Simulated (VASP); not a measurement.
# BaB6 (P4/mmm) in VASP: a series of runs, part 2 of 2

VASP 6.6.1. The steps go on from the part before.

### Step 4. Single point, PBE

This run uses another cell than the first one, of 10.81 Å³/atom.

File INCAR:

```
PREC = Accurate ; ENCUT = 520
EDIFF = 1E-6 ; ISMEAR = 0
SIGMA = 0.1 ; LREAL = False
LASPH = True ; NELM = 100
ALGO = Normal ; ISIF = 2
LWAVE = False ; LCHARG = True
GGA = PE ; LELF = True
LVHAR = True ; NBANDS = 23
```

File KPOINTS:

```
Automatic mesh
0
Gamma
  10 10 8
```

File POSCAR:

```
BaB6
1.0
    4.0814154243      0.0000000000      0.0000000000
    0.0000000000      4.0814154243      0.0000000000
    0.0000000000      0.0000000000      4.5441898329
Ba B
1 6
Direct
    0.5000000000      0.5000000000      0.0000000000
    0.2226964824      0.2226964824      0.5000000000
    0.7773035176      0.7773035176      0.5000000000
    0.7773035176      0.2226964824      0.5000000000
    0.2226964824      0.7773035176      0.5000000000
    0.0000000000      0.0000000000      0.7840051212
    0.0000000000      0.0000000000      0.2159948788
```

Potentials or basis: VASP PAW PBE potentials, release 64 (Ba_sv, B).

Run with:

```sh
cat potpaw_PBE.64/Ba_sv/POTCAR potpaw_PBE.64/B/POTCAR > POTCAR
mpirun -np 1 vasp_std > vasp.out
```

OUTCAR:

```text
PREC = Accurate
   ENCUT = 520
   EDIFF = 1E-6
   ISMEAR = 0
   LREAL = False
   LASPH = True
   NELM = 100
   ISIF = 2
   GGA = PE

 ion  position               nearest neighbor table
   1  0.500  0.500  0.000-   2 2.78   2 2.78   5 2.78   4 2.78   4 2.78   5 2.78   3 2.78   3 2.78
                             6 3.05   7 3.05   6 3.05   7 3.05   6 3.05   7 3.05   6 3.05   7 3.05
   2  0.223  0.223  0.500-   4 1.82   5 1.82   6 1.82   7 1.82   1 2.78   1 2.78
   3  0.777  0.777  0.500-   4 1.82   5 1.82   6 1.82   7 1.82   1 2.78   1 2.78
   4  0.777  0.223  0.500-   2 1.82   3 1.82   6 1.82   7 1.82   1 2.78   1 2.78
   5  0.223  0.777  0.500-   2 1.82   3 1.82   6 1.82   7 1.82   1 2.78   1 2.78
   6  0.000  0.000  0.784-   3 1.82   4 1.82   5 1.82   2 1.82   7 1.96   1 3.05   1 3.05   1 3.05
                             1 3.05
   7  0.000  0.000  0.216-   3 1.82   4 1.82   5 1.82   2 1.82   6 1.96   1 3.05   1 3.05   1 3.05
                             1 3.05

  LATTYP: Found a simple tetragonal cell.
 ALAT       =     4.0814154243
 C/A-ratio  =     1.1133857646

  Lattice vectors:

 A1 = (   4.0814154243,   0.0000000000,   0.0000000000)
 A2 = (   0.0000000000,   4.0814154243,   0.0000000000)
 A3 = (   0.0000000000,   0.0000000000,   4.5441898329)

Analysis of symmetry for initial positions (statically):
=====================================================================
 Subroutine PRICEL returns:
 Original cell was already a primitive cell.

 Routine SETGRP: Setting up the symmetry group for a
 simple tetragonal supercell.

 Subroutine GETGRP returns: Found 16 space group operations
 (whereof 16 operations were pure point group operations)
 out of a pool of 16 trial point group operations.

The static configuration has the point symmetry D_4h.

Analysis of symmetry for dynamics (positions and initial velocities):
=====================================================================
 Subroutine PRICEL returns:
 Original cell was already a primitive cell.

 Routine SETGRP: Setting up the symmetry group for a
 simple tetragonal supercell.

 Subroutine GETGRP returns: Found 16 space group operations
 (whereof 16 operations were pure point group operations)
 out of a pool of 16 trial point group operations.

The dynamic configuration has the point symmetry D_4h.

 Subroutine INISYM returns: Found 16 space group operations
 (whereof 16 operations are pure point group operations),
 and found     1 'primitive' translations

----------------------------------------------------------------------------------------

                                     Primitive cell

  volume of cell :      75.6969

  direct lattice vectors                    reciprocal lattice vectors
     4.081415424  0.000000000  0.000000000     0.245013040  0.000000000  0.000000000
     0.000000000  4.081415424  0.000000000     0.000000000  0.245013040  0.000000000
     0.000000000  0.000000000  4.544189833     0.000000000  0.000000000  0.220061229

  length of vectors
     4.081415424  4.081415424  4.544189833     0.245013040  0.245013040  0.220061229

  position of ions in fractional coordinates (direct lattice)
     0.500000000  0.500000000  0.000000000
     0.222696482  0.222696482  0.500000000
[... 46 lines left out ...]
  0.200000  0.000000  0.000000      4.000000
  0.300000  0.000000  0.000000      4.000000
  0.400000  0.000000  0.000000      4.000000
  0.500000  0.000000  0.000000      2.000000
[... 16 lines left out ...]
  0.100000  0.000000  0.125000      8.000000
  0.200000  0.000000  0.125000      8.000000
 [... further k-points ...]
   k-points           NKPTS =    105   k-points in BZ     NKDIM =    105   number of bands    NBANDS=     23
   number of dos      NEDOS =    301   number of ions     NIONS =      7
   total plane-waves  NPLWV =  32400
   dimension x,y,z NGX =    30 NGY =   30 NGZ =   36
   dimension x,y,z NGXF=    60 NGYF=   60 NGZF=   72
   ions per type =               1   6
   NGX,Y,Z   is equivalent  to a cutoff of  12.22, 12.22, 13.17 a.u.
   NGXF,Y,Z  is equivalent  to a cutoff of  24.44, 24.44, 26.34 a.u.
 SYSTEM =  unknown system
   PREC   = accura    normal or accurate (medium, high low for compatibility)
   ISTART =      0    job   : 0-new  1-cont  2-samecut
   ICHARG =      2    charge: 1-file 2-atom 10-const
   ISPIN  =      1    spin polarized calculation?
   LNONCOLLINEAR =      F non collinear calculations
   LSORBIT =      F    spin-orbit coupling
   LASPH  =      T    aspherical Exc in radial PAW
   ENCUT  =  520.0 eV  38.22 Ry    6.18 a.u.   7.59  7.59  8.45*2*pi/ulx,y,z
   NELM   =    100;   NELMIN=  2; NELMDL= -5     # of ELM steps
   EDIFF  = 0.1E-05   stopping-criterion for ELM
   LREAL  =      F    real-space projection
   EDIFFG = 0.1E-04   stopping-criterion for IOM
   NSW    =      0    number of steps for IOM
   IBRION =     -1    ionic relax: 0-MD 1-quasi-New 2-CG
   NFREE  =      0    steps in history (QN), initial steepest desc. (CG)
   ISIF   =      2    stress and relaxation
   ISYM   =      2    0-nonsym 1-usesym 2-fastsym
   POTIM  = 0.5000    time-step for ionic-motion
   TEBEG  =    0.0;   TEEND  =   0.0 temperature during run
   PSTRESS=    0.0 pullay stress
   NELECT =      28.0000    total number of electrons
   NUPDOWN=      -1.0000    fix difference up-down
   EMIN   =  10.00;   EMAX   =-10.00  energy-range for DOS
   EFERMI =   0.00;   METHOD = LEGACY
   ISMEAR =     0;   SIGMA  =   0.10  broadening in eV -4-tet -1-fermi 0-gaus
   EFERMI_NEDOS =   21; number of points for ismear=-14 and -15
   IALGO  =     38    algorithm
   IMIX   =      4    mixing-type and parameters
     AMIX     =   0.40;   BMIX     =  1.00
     AMIX_MAG =   1.60;   BMIX_MAG =  1.00
  volume/ion in A,a.u.               =      10.81        72.98
  Fermi-wavevector in a.u.,A,eV,Ry     =   1.175172  2.220753 18.790048  1.381030
  Thomas-Fermi vector in A             =   2.311557
   LORBIT       =      0    0 simple, 1 ext, 2 COOP (PROOUT), +10 PAW based schemes
   GGA     = PE    functional components
   LHFCALC =     F    Hartree Fock is set to
   AEXX    =    0.0000 exact exchange contribution
   IVDW    =     0    specifies the selected vdW correction
   LEPSILON=     F    determine dielectric tensor
   LRPA    =     F    only Hartree local field effects (RPA)
 non-spin polarized calculation
 Gauss-broadening in eV      SIGMA  =   0.10
  energy-cutoff  :      520.00
  volume of cell :       75.70
 maximum number of plane-waves:      2065
   NGX = 15   NGY = 15   NGZ = 17

 number of electron      28.0000000 magnetization

 Free energy of the ion-electron system (eV)
  ---------------------------------------------------
  ext. energy  EPLUGINS =         0.00000000
  ---------------------------------------------------
  free energy    TOTEN  =       -39.05233436 eV

  energy without entropy =      -39.04414566  energy(sigma->0) =      -39.04824001

 E-fermi :   5.1285     XC(G=0): -11.0208

 val. band max:        5.1249716406   @ k =   0.3000   0.1000   0.2500
 cond. band min:       5.1317308315   @ k =   0.1000   0.1000   0.2500
 fundamental gap:      0.0067591908
 Fermi energy:         5.1285179821

 k-point     1 :       0.0000    0.0000    0.0000
  band No.  band energies     occupation
      1     -21.6213      2.00000
      2      -9.3043      2.00000
      3      -7.5152      2.00000
      4      -7.0478      2.00000
      5      -7.0478      2.00000
      6      -1.4719      2.00000
[... 613 lines left out ...]
     22      11.7041      0.00000
     23      12.5382      0.00000

 [... further k-points ...]

------------------------ aborting loop because EDIFF is reached ----------------------------------------

  FORCE on cell =-STRESS in cart. coord.  units (eV):
  Direction    XX          YY          ZZ          XY          YZ          ZX
  --------------------------------------------------------------------------------------
  -------------------------------------------------------------------------------------
  Total        0.6561962      0.6561962      0.9761554      0.0000000      0.0000000     -0.0000000
  in kB       13.8888473     13.8888473     20.6610058      0.0000000      0.0000000     -0.0000000
  external PRESSURE =      16.1462335 kB  Pullay stress =       0.0000000 kB

 VOLUME and BASIS-vectors are now :
 -----------------------------------------------------------------------------
  energy-cutoff  :      520.00
  volume of cell :       75.70
      direct lattice vectors                 reciprocal lattice vectors
     4.081415424  0.000000000  0.000000000     0.245013040  0.000000000  0.000000000
     0.000000000  4.081415424  0.000000000     0.000000000  0.245013040  0.000000000
     0.000000000  0.000000000  4.544189833     0.000000000  0.000000000  0.220061229

 POSITION                                       TOTAL-FORCE (eV/Angst)
 -----------------------------------------------------------------------------------
      2.04071      2.04071      0.00000         0.000000      0.000000      0.000000
      0.90892      0.90892      2.27209        -0.070176     -0.070176     -0.000000
      3.17250      3.17250      2.27209         0.070176      0.070176      0.000000
      3.17250      0.90892      2.27209         0.070176     -0.070176     -0.000000
      0.90892      3.17250      2.27209        -0.070176      0.070176      0.000000
      0.00000      0.00000      3.56267         0.000000      0.000000     -0.034746
      0.00000      0.00000      0.98152         0.000000      0.000000      0.034746
 -----------------------------------------------------------------------------------
    total drift:                               -0.000000     -0.000000      0.000000

  FREE ENERGIE OF THE ION-ELECTRON SYSTEM (eV)
  ---------------------------------------------------
  free  energy   TOTEN  =       -39.0523343557 eV

  energy  without entropy=      -39.0441456564  energy(sigma->0) =      -39.04824001
```

Run time: 1.8 min. Hardware: 1 thread of Intel Xeon 6975P-C (Granite Rapids), shared host; peak memory 0.28 GiB.

What came out:

* Free energy: -39.0523 eV
* Pressure: 1.6 GPa
* Largest force: 0.099 eV/Å
* Band gap on the k mesh: zero (bands 14 and 15 overlap by 2.71 eV)

Forces on the atoms (eV/Å):
```
Ba   0.000  0.000  0.000
B   -0.070 -0.070  0.000
B    0.070  0.070  0.000
B    0.070 -0.070  0.000
B   -0.070  0.070  0.000
B    0.000  0.000 -0.035
B    0.000  0.000  0.035
```

Levels at points of the mesh, in eV from the Fermi level:
```
           k point  band 10  band 11  band 12  band 13  band 14  band 15  band 16  band 17  band 18  band 19
(0.00, 0.00, 0.00)    -5.75    -5.35    -2.20    -2.20     0.13     0.13     2.72     2.78     4.56     4.56
(0.50, 0.00, 0.00)    -4.34    -3.84    -1.95    -1.25    -0.79     0.99     1.66     2.10     2.43     3.43
(0.50, 0.50, 0.00)    -5.86    -3.54    -3.54     0.90     0.90     1.37     4.31     4.31     4.67     4.67
(0.00, 0.00, 0.50)    -4.49    -2.67    -2.03    -2.03    -0.84    -0.84     1.05     3.28     3.82     4.32
(0.50, 0.00, 0.50)    -4.35    -3.22    -2.29    -2.04    -1.96     0.97     2.31     3.43     4.53     4.80
(0.50, 0.50, 0.50)    -2.48    -2.48    -1.84     1.41     1.47     1.49     1.49     2.85     4.41     4.41
```

Caveat: spin-orbit coupling is left out, which moves the levels of the heavy elements.

### Step 5. Summary

```csv
task,cell,k mesh,cutoff (eV),gap on the mesh (eV),pressure (GPa),largest force (eV/Å)
single point,"a = 4.121, b = 4.121, c = 4.521 Å, 7 atoms, atomic positions A",8 × 8 × 8,520,none,1.5,0.10
relaxation of cell and atoms,"relaxed from a = 4.595, b = 4.595, c = 4.374 Å, 7 atoms, atomic positions B",8 × 8 × 8,600,none,0.0,0.01
single point,"a = 4.081, b = 4.081, c = 4.544 Å, 7 atoms, atomic positions C",10 × 10 × 8,520,none,1.6,0.10
```

Alike in all rows: level PBE; potentials or basis VASP PAW PBE potentials, release 64 (Ba_sv, B); no spin polarisation; smearing gaussian 0.1 eV.

Caveats: spin-orbit coupling is left out, which moves the levels of the heavy elements.

Total energies depend on the potentials used, so only differences within one code and one set of settings carry meaning.

The gap in the log of VASP goes by the Fermi energy; the results here count the filled bands.